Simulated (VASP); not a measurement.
Output of a VASP run:

### OSZICAR
```
       N       E                     dE             d eps       ncg     rms          rms(c)
DAV:   1     0.285629298245E+03    0.28563E+03   -0.13774E+04  8832   0.119E+03
DAV:   2     0.866082832343E+01   -0.27697E+03   -0.26538E+03  9925   0.303E+02
DAV:   3    -0.243245729852E+02   -0.32985E+02   -0.31865E+02 11273   0.115E+02
DAV:   4    -0.254906182236E+02   -0.11660E+01   -0.11621E+01 11939   0.254E+01
DAV:   5    -0.255314892129E+02   -0.40871E-01   -0.40866E-01 12466   0.443E+00    0.229E+01
DAV:   6    -0.404493649564E+02   -0.14918E+02   -0.60892E+01 10942   0.142E+02    0.629E+01
DAV:   7    -0.210085008423E+02    0.19441E+02   -0.29170E+01 10066   0.115E+02    0.937E+00
DAV:   8    -0.211471526508E+02   -0.13865E+00   -0.63113E+00 13922   0.347E+01    0.628E+00
DAV:   9    -0.209563227571E+02    0.19083E+00   -0.77234E-01 14057   0.190E+01    0.302E+00
DAV:  10    -0.209721454610E+02   -0.15823E-01   -0.65831E-02 13893   0.243E+00    0.175E+00
DAV:  11    -0.209620225874E+02    0.10123E-01   -0.38701E-02 13686   0.503E+00    0.838E-01
DAV:  12    -0.209603305398E+02    0.16920E-02   -0.10293E-02 14245   0.211E+00    0.297E-01
DAV:  13    -0.209605861518E+02   -0.25561E-03   -0.94551E-04 12730   0.258E-01    0.188E-01
DAV:  14    -0.209605502699E+02    0.35882E-04   -0.20792E-04 14342   0.284E-01    0.895E-02
DAV:  15    -0.209605392828E+02    0.10987E-04   -0.24533E-05 12351   0.530E-02    0.615E-02
DAV:  16    -0.209605389647E+02    0.31815E-06   -0.29215E-06 14175   0.233E-02    0.369E-02
DAV:  17    -0.209605439140E+02   -0.49493E-05   -0.28915E-06 13933   0.183E-02    0.190E-02
DAV:  18    -0.209605481174E+02   -0.42034E-05   -0.66778E-07 12650   0.694E-03    0.136E-02
DAV:  19    -0.209605482568E+02   -0.13940E-06   -0.70352E-08  8245   0.250E-03    0.830E-03
DAV:  20    -0.209605484466E+02   -0.18983E-06   -0.79957E-08  7797   0.337E-03    0.399E-03
DAV:  21    -0.209605480256E+02    0.42102E-06   -0.65414E-08  7433   0.237E-03    0.149E-03
DAV:  22    -0.209605478597E+02    0.16590E-06   -0.21633E-08  7034   0.149E-03    0.735E-04
DAV:  23    -0.209605478328E+02    0.26881E-07   -0.54796E-09  6733   0.706E-04
   1 F= -.20960548E+02 E0= -.20960548E+02  d E =0.000000E+00  mag=     1.9898
```

**OUTCAR**
```
------------------------ aborting loop because EDIFF is reached ----------------------------------------
  FORCE on cell =-STRESS in cart. coord.  units (eV):
  Direction    XX          YY          ZZ          XY          YZ          ZX
  --------------------------------------------------------------------------------------
  Total        0.0351293     -0.0609554      0.1221314      0.0000000      0.0000000      0.0000000
  in kB        0.5713670     -0.9914208      1.9864296      0.0000000      0.0000000      0.0000000
  external PRESSURE =       0.5221253 kB  Pullay stress =       0.0000000 kB
  volume of cell :       98.51
      direct lattice vectors                 reciprocal lattice vectors
     3.434789109 -4.359774974  0.000000000     0.145569345 -0.114684818  0.000000000
     3.434789109  4.359774974  0.000000000     0.145569345  0.114684818  0.000000000
     0.000000000  0.000000000  3.289052213     0.000000000  0.000000000  0.304038956
 POSITION                                       TOTAL-FORCE (eV/Angst)
 -----------------------------------------------------------------------------------
      3.43479      0.00000      1.64453         0.000000      0.000000     -0.000000
      3.43479     -2.13719      1.64453         0.000000     -0.017253     -0.000000
      3.43479      2.13719      1.64453         0.000000      0.017253      0.000000
      1.93233      0.00000      0.00000         0.009203      0.000000     -0.000000
      4.93725      0.00000      0.00000        -0.009203      0.000000     -0.000000
 -----------------------------------------------------------------------------------
    total drift:                                0.000000      0.000000      0.000000
  FREE ENERGIE OF THE ION-ELECTRON SYSTEM (eV)
  ---------------------------------------------------
  free  energy   TOTEN  =       -20.9605478328 eV

  energy  without entropy=      -20.9605478328  energy(sigma->0) =      -20.96054783

 total charge

# of ion       s       p       d       tot
------------------------------------------
    1        0.434   0.658   6.260   7.353
    2        1.611   3.430   0.000   5.041
    3        1.611   3.430   0.000   5.041
    4        1.609   3.436   0.000   5.045
    5        1.609   3.436   0.000   5.045
--------------------------------------------------
tot          6.875  14.391   6.260  27.526

 magnetization (x)

# of ion       s       p       d       tot
------------------------------------------
    1        0.005   0.009   1.411   1.424
    2        0.003   0.192   0.000   0.195
    3        0.003   0.192   0.000   0.195
    4        0.000  -0.000   0.000   0.000
    5        0.000  -0.000   0.000   0.000
--------------------------------------------------
tot          0.012   0.392   1.411   1.815
```
(Selected blocks of OUTCAR.)

POSCAR:
```
FeCl4
1
    3.4347891092    -4.3597749737     0.0000000000
    3.4347891092     4.3597749737     0.0000000000
    0.0000000000     0.0000000000     3.2890522126
Fe Cl
1 4
Direct
  0.5000000000   0.5000000000   0.5000000000
  0.7451030730   0.2548969270   0.5000000000
  0.2548969270   0.7451030730   0.5000000000
  0.2812879051   0.2812879051   0.0000000000
  0.7187120949   0.7187120949   0.0000000000
```

Problem. Reconstruct the remaining input files.

Solution. This is not unique; one that fits is the input of the run itself, LDA (Ceperley-Alder, Perdew-Zunger), plane waves, VASP's LDA PAW potentials (set 64).

### KPOINTS
```
Automatic mesh
0
Gamma
7 7 10
0 0 0
```

INCAR:
```
! general
SYSTEM   =  FeCl4
PREC     =  Accurate
ENCUT    =  400   ! plane-wave cut-off (eV)
LREAL    =  .False.
LASPH    =  .True.

! electronic loop
EDIFF    =  1E-7
NELM     =  100   ! most electronic steps
ALGO     =  Normal   ! blocked Davidson
LMAXMIX  =  4   ! l cut-off of mixed one-centre charges

! smearing
ISMEAR   =  -5

! spin
ISPIN    =  2   ! spin-polarised

! ions
ISIF     =  2   ! forces and stress, cell fixed

! output
LWAVE    =  .False.
LCHARG   =  .True.
LORBIT   =  11
NEDOS    =  601   ! DOS grid

! other
LEFG     =  .True.
```

POTCAR, in this order: Fe Cl (LDA.64 set). Program: vasp_std. The INCAR's line for the spin-polarised start is left out here.

The run has a spin-polarised start. Other spin orders were not tried in this run. For a metal the tetrahedron method with Blöchl corrections gives inexact stress and forces.

The structure comes from a computed database's FeCl4 entry (Cmmm); how it stands against other phases isn't given here. It was relaxed first, which changed the volume by -20 %.
